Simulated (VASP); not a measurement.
Layered BN (space group P6_3/mmc) in a hypothetical stacking, with N above N and B above the hexagons' centres, not the usual hexagonal BN with B above N: the band gap from VASP (plane waves, PAW) at several levels of theory. Gaps are without spin-orbit coupling. Each level names its cell: its own relaxed one, PBE's, or the starting one. A gap is the smallest over the k-mesh and a band path; hybrids may have named points in place of the path, and GW has the mesh alone. mBJ is a potential without an energy functional, so only the levels count. Without a dispersion term in the relaxation, distances and binding between the weakly bound layers, chains or molecules are unreliable, and so is what depends on them. The mesh is coarse and the basis finite, so the quasiparticle values are not converged.

```tsv
level	band gap (eV)
LDA (own cell)	3.39
mBJ (TB09) (PBE cell)	6.03
G0W0@PBE (starting cell)	5.60
```

The layer spacing differs between the rows: c is 7.03 Å in LDA's own cell, 8.01 Å in PBE's and 7.37 Å in the starting one, so the gaps don't differ by the method alone.

The cell of the LDA (own cell) run:

```yaml
crystal:
  lattice:
    - [2.48990, 0.00000, 0.00000]
    - [-1.24495, 2.15632, 0.00000]
    - [0.00000, 0.00000, 7.02927]
  atoms:
    - { symbol: B, position: [0.66667, 0.33333, 0.75000] }
    - { symbol: B, position: [0.33333, 0.66667, 0.25000] }
    - { symbol: N, position: [0.00000, 0.00000, 0.75000] }
    - { symbol: N, position: [0.00000, 0.00000, 0.25000] }
```

Only levels that ran to the end are used. Left out are those held back, those with too coarse a band path, GW runs whose mesh misses a band edge, hybrids' fits of cells that aren't cubic and levels without matching references; a question may draw on a part of the rest.

The structure comes from a computed database's BN entry (P6_3/mmc); in LDA this stacking is unstable against the layers sliding over each other (imaginary modes at Γ), and symmetry holds it in place.
